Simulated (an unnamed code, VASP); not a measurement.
# TiTeS: VASP beside the unnamed code, part 2 of 2

One calculation is typed for both programs; each brings its own data sets. How far apart do they land? The cell is taken from a series of runs on this material, whose earlier steps may have relaxed, scaled, displaced or heated it; both programs get it as it stands.

VASP 6.6.1 and the unnamed code.

So far: Set-up; VASP: zone-centre phonons, PBEsol.

### Step 3. The unnamed code: zone-centre phonons, PBEsol

Level of this step: the unnamed code beside VASP: Kohn-Sham DFT, plane waves, PBEsol (unnamed code).

The unnamed code runs on its PAW soft_1 files.

The same cell, functional, mesh and smearing now go to the unnamed code, which takes its cutoff from its data sets.

Contents of input.yaml:

```yaml
crystal:
  lattice:
    - [3.5558220046, 0.0, 0.0]
    - [-1.7779110023, 3.0794321873, 0.0]
    - [0.0, 0.0, 30.0]
  atoms:
    - { symbol: Ti, position: [0.0, 0.0, 0.3396772083] }
    - { symbol: S, position: [0.3333333333, 0.6666666667, 0.3799465815] }
    - { symbol: Te, position: [0.6666666667, 0.3333333333, 0.2770428771] }
  periodic: [true, true, false]
kpoints:
  mp_grid: { grid: [15, 15, 1] }
hamiltonian:
  xc: pbesol
  pseudopotentials: { kind: paw, paw: { folder: soft_1 }, xc_functional: pbe }
scf:
  occupations: { method: methfessel_paxton, width: 0.2 }
output:
  eigenvalues: true
phonons:
  method: dfpt
```

Launch:

```
$ dft run input.yaml --threads 4 --pin off --max-ram 16384MiB --backend cpu --events-out ev --progress --plain --runs-dir out
```

Numbers of over 12 decimals in the logs are rounded to 6 here.

Output:

```text
Engine: dft, aarch64-unknown-linux-gnu
Pseudopotentials: kind: paw
Pseudopotential: Ti, paw, valence charge 12, recommended cutoff 420 eV (normal), soft_1/Ti.paw
Pseudopotential: S, paw, valence charge 6, recommended cutoff 420 eV (normal), soft_1/S.paw
Pseudopotential: Te, paw, valence charge 16, recommended cutoff 420 eV (normal), soft_1/Te.paw
Functional definition: PBEsol
  exchange = pbesol_x
  correlation = pbesol_c
Crystal: 3 atoms, lattice volume = 328.497 Å³
Basis set: ecut = 420 eV, 6323 PW (Γ), exchange–correlation on 48×48×432 points (8 copies of the dense FFT grid, shifted against one another)
Bands: 21, of which v1, the nominal top of the filled ones, is band 17 counted from 1 (16 counted from 0)
Symmetry: 6 space group operations
k-points: 64 of 225 (irreducible under 2 space group operations, time reversal used)
Non-local potential: Ti, projectors of the file, l = 0: 3, l = 1: 2, l = 2: 3, l = 3: 1
Non-local potential: S, projectors of the file, l = 0: 2, l = 1: 2, l = 2: 1
Non-local potential: Te, projectors of the file, l = 0: 2, l = 1: 2, l = 2: 2, l = 3: 1
PAW form: soft (Blöchl's): semilocal exchange-correlation on the pseudo side does not see the compensation charge
PAW frozen core: Ti, regenerated for the run's functional, and the local potential with it (the file was generated under x = pbe(κ = 0.804, μ = 0.219515), c = pbe(β = 0.066725))
PAW frozen core: S, regenerated for the run's functional, and the local potential with it (the file was generated under x = pbe(κ = 0.804, μ = 0.219515), c = pbe(β = 0.066725))
PAW frozen core: Te, regenerated for the run's functional, and the local potential with it (the file was generated under x = pbe(κ = 0.804, μ = 0.219515), c = pbe(β = 0.066725))
PAW one-centre angular grid: Ti, 590 points (default); XC on 64 Gauss nodes
PAW one-centre angular grid: S, 110 points (default); XC on 64 Gauss nodes
PAW one-centre angular grid: Te, 590 points (default); XC on 64 Gauss nodes
Initial density: superposition of atomic densities (neutral atoms: chi_scale 0, normalization atom)
Initial wavefunctions: pseudopotential atomic-orbital guess
Functional: x = pbesol(κ = 0.804, μ = 0.123457), c = pbesol(β = 0.046)
SCF iter   1: F=—  HF=-10264.140173 eV  |F-HF|=—  |Δ(HF+E_count)|=         —  Δρ=1.95e-2  dr2=2.94e0  ethr=3.10e-3  ⟨swp⟩=14.8  Hψ=11514  notcnv=0
preconditioner: auto → LDOS  [metal: Δε(μ)=0.046 eV  Ē_g=7.017 eV  σ=0.200 eV  W_gap=0.19  n_scr=16 (ndim 8)  ℏωp=8.2 eV  f_vac=0.755  D(μ)=1.35/eV (n_scr^D=8)  β→1.0]
SCF iter   2: F=—  HF=-10264.802458 eV  |F-HF|=—  |Δ(HF+E_count)|=   6.62e-1  S|Δr|=    0.00e0  Δρ=1.96e-2  dr2=1.04e1  ethr=3.10e-3  ⟨swp⟩=4.8  Hψ=4161  notcnv=0  recentre
SCF iter   3: F=—  HF=-10263.567861 eV  |F-HF|=—  |Δ(HF+E_count)|=    1.23e0  S|Δr|=    0.00e0  Δρ=6.11e-3  dr2=8.28e-1  ethr=3.10e-3  ⟨swp⟩=4.5  Hψ=3970  notcnv=0
SCF iter   4: F=—  HF=-10263.494244 eV  |F-HF|=—  |Δ(HF+E_count)|=   7.36e-2  S|Δr|=    0.00e0  Δρ=2.77e-3  dr2=3.33e-2  ethr=2.43e-3  ⟨swp⟩=1.9  Hψ=2111  notcnv=0
SCF iter   5: F=—  HF=-10263.492593 eV  |F-HF|=—  |Δ(HF+E_count)|=   1.65e-3  S|Δr|=    0.00e0  Δρ=7.42e-4  dr2=4.47e-3  ethr=9.79e-5  ⟨swp⟩=3.3  Hψ=2968  notcnv=0
SCF iter   6: F=—  HF=-10263.491725 eV  |F-HF|=—  |Δ(HF+E_count)|=   8.68e-4  S|Δr|=    0.00e0  Δρ=2.72e-4  dr2=2.65e-4  ethr=1.31e-5  ⟨swp⟩=3.3  Hψ=2952  notcnv=0
SCF iter   7: F=—  HF=-10263.491829 eV  |F-HF|=—  |Δ(HF+E_count)|=   1.05e-4  S|Δr|=    0.00e0  Δρ=1.33e-4  dr2=8.50e-5  ethr=7.80e-7  ⟨swp⟩=3.0  Hψ=2810  notcnv=0
SCF iter   8: F=—  HF=-10263.491813 eV  |F-HF|=—  |Δ(HF+E_count)|=   1.61e-5  S|Δr|=    0.00e0  Δρ=5.88e-5  dr2=1.74e-5  ethr=2.50e-7  ⟨swp⟩=2.8  Hψ=2657  notcnv=0
SCF iter   9: F=—  HF=-10263.491809 eV  |F-HF|=—  |Δ(HF+E_count)|=   3.80e-6  S|Δr|=    0.00e0  Δρ=1.28e-5  dr2=1.56e-6  ethr=5.13e-8  ⟨swp⟩=2.5  Hψ=2614  notcnv=0
SCF iter  10: F=—  HF=-10263.491872 eV  |F-HF|=—  |Δ(HF+E_count)|=   6.22e-5  S|Δr|=    0.00e0  Δρ=1.55e-6  dr2=3.21e-8  ethr=4.59e-9  ⟨swp⟩=3.3  Hψ=2764  notcnv=0
SCF iter  11: F=—  HF=-10263.491872 eV  |F-HF|=—  |Δ(HF+E_count)|=   1.94e-8  S|Δr|=    0.00e0  Δρ=2.83e-7  dr2=2.66e-10  ethr=9.45e-11  ⟨swp⟩=3.4  Hψ=2672  notcnv=0
SCF iter  12: F=—  HF=-10263.491872 eV  |F-HF|=—  |Δ(HF+E_count)|=   3.36e-9  S|Δr|=    0.00e0  Δρ=1.13e-7  dr2=1.03e-10  ethr=1.00e-12  ⟨swp⟩=3.9  Hψ=3346  notcnv=0
SCF iter  13: F=—  HF=-10263.491872 eV  |F-HF|=—  |Δ(HF+E_count)|=  5.09e-10  S|Δr|=    0.00e0  Δρ=3.07e-8  dr2=1.52e-11  ethr=1.00e-12  ⟨swp⟩=2.0  Hψ=1581  notcnv=0
SCF iter  14: F=-10263.491872 eV  HF=-10263.491872 eV  |F-HF|=9.46e-11  |Δ(HF+E_count)|=  1.13e-10  S|Δr|=    0.00e0  Δρ=1.19e-8  dr2=7.39e-13  ethr=1.00e-12  ⟨swp⟩=13.8  Hψ=9864  notcnv=0
SCF 1 converged in 14 iterations: F = -10263.491872 eV  dr2 = 7.39e-13
  greatest PAW one-centre occupation: 0.998 electrons in one spin orbital (limit 2), on the Ti atom at site 0 (counted from 0), in its partial waves of l = 0
DFPT response loops at Γ: preconditioner auto → none (partly filled bands, converged f_vac=0.763); β = 0.50; Broyden in place of MSR1
SCF converged after 14 iterations
Stability not checked: this state was not tested for a lower state beside it, because cold or Methfessel-Paxton smearing, or corrected tetrahedra, fill the levels in a way that the test cannot read (fill_not_monotonic; see scf.lower_state_search)
Free energy (F): -10263.491872 eV
Harris-Foulkes:  -10263.491872 eV  (|F-HF|=9.46e-11)
Internal energy: -10263.494896 eV  (E = F + TS)
E sigma→0 (E₀):  -10263.492628 eV
Entropy (-TS):   0.003024 eV (1.008 meV/atom)
Fermi energy:    -4.883974 eV
--- Per-component energies (eV) ---
  E_band       = -934.500443
  E_kinetic    = 558.413595
  E_local      = -59843.673827  (includes V_loc(G=0)·N_el)
  E_nonlocal   = 164.687717
  E_hartree    = 29547.324535
  E_xc         = -325.070349
  E_vxc        = -329.796391  (∫ρ·V_xc dr)
  E_paw        = -6202.774207  (= ΣΔE_a)
  E_vpaw       = -578.780589  (= ΣTr[D̂ρ^β])
  E_aug_tail   = 0.000007  (compensation charges beyond the density's cutoff)
  E_ewald      = 25837.021488
  E_core_change = 0.576145  (= ΣΔE_core)
  E_smearing   = 0.003024  (= −TS)
  E_closure    = 0.000000  (closes the sum)
  Σ components = -10263.491872   (vs F -10263.491872, Δ=0.00e0)
--- Band table (eV; the first three rows and the last of 64) ---
  k-point 0: bands = [... 13 lower, -8.0610, -7.0298, -4.6940, -4.6940, -3.9092, -3.9092, -3.8372, -1.3394]
  k-point 1: bands = [... 13 lower, -8.0510, -6.9053, -4.9511, -4.8416, -4.2422, -3.7895, -3.5565, -1.6631]
  k-point 2: bands = [... 13 lower, -8.0263, -6.7005, -5.7185, -5.1180, -4.4202, -3.6076, -3.4503, -2.1659]
  k-point 63: bands = [... 13 lower, -8.3754, -8.1560, -7.1187, -6.7903, -4.5095, -3.7603, -3.6217, -2.5297]
--- Phonons (Γ-DFPT): 6 representative perturbations + reference, on 64 of 225 k-points (Σ response iterations 34) ---
  k mesh reduced under 2 symmetry operations, with k and −k counted as one. Each operation leaves every solved perturbation unchanged. A smaller set is not used because it would not reduce the number of displacements times k-points to solve
  ASR residual: 4.840e-5 → 0.000e0 eV/Å²; symmetrization residual: 2.268e-5 eV/Å²
  ASR residual per site (eV/Å²): 3.83e-5 1.62e-5 4.84e-5
  Γ frequencies (cm⁻¹): 0.00 0.00 0.00 118.53 118.53 203.75 258.97 258.97 358.95
  non-analytic LO–TO correction: not included (Born effective charges unavailable; polar crystals: no LO–TO splitting at Γ)
```

Run time: 2.1 min. Hardware: 4 threads of Arm Neoverse V1, shared host; peak memory 1.9 GiB.

Reading the cycles: dr2 is the Hartree energy of the density residual (eV), the measure of convergence; HF is the Harris–Foulkes estimate of the energy, which meets the free energy F at convergence.

### Step 4. Comparison

Known differences besides the potentials themselves: the unnamed code cuts the interaction across the vacuum, VASP repeats the sheet without a dipole correction; the data sets hold 34 valence electrons in the unnamed code (on its PAW soft_1 files) and 24 in VASP; the cutoff is 420 eV in the unnamed code and 500 eV in VASP; the unnamed code makes its cores anew for this functional, VASP keeps those of its PBE data sets. Total energies have different zeros and are not compared.

Both answers:

```
                  quantity  unnamed  VASP  difference
optical mode 1 to 2 (cm⁻¹)   118.5  118.8     -0.19 %
     optical mode 3 (cm⁻¹)   203.8  203.9     -0.07 %
optical mode 4 to 5 (cm⁻¹)   259.0  259.8     -0.32 %
     optical mode 6 (cm⁻¹)   358.9  359.5     -0.15 %
```

Modes are paired by rising frequency, not by their patterns, so a pair may set unlike modes beside each other; they are those without the splitting of longitudinal modes. Where the cell holds vacuum, a pressure given here is an average over it and none of the material.

### Step 5. What came out

* r.m.s. difference of the optical zone-centre modes, each program's sorted by frequency (zone-centre phonons, PBEsol): 0.55 cm⁻¹

**Reading.** The r.m.s. difference of the optical zone-centre modes, each program's sorted by frequency is 0.55 cm⁻¹ (zone-centre phonons, PBEsol). The data sets hold unlike numbers of valence electrons (34 in the unnamed code and 24 in VASP), so part of the differences may come from the potentials. VASP runs on this material, other cells and data sets included, that failed, so that no pair exists: zone-centre phonons, PBEsol (timeout). How closely two codes agree says nothing of how well the functional describes the real material.

[Lines on the potential files, build, host, timing and source positions are cut from VASP's logs without a mark.]

[Logs are printed without paths, hosts, clocks, repeated set-up lines and the standing remarks that a program may print on its own settings, such as how far it seeks lower states.]

[Hosts, paths, dates, database ids (printed as entryN), source tags and the programs' standing remarks are cut or masked in the printed files.]

[VASP runs that did not converge can be left out without a line of their own.]
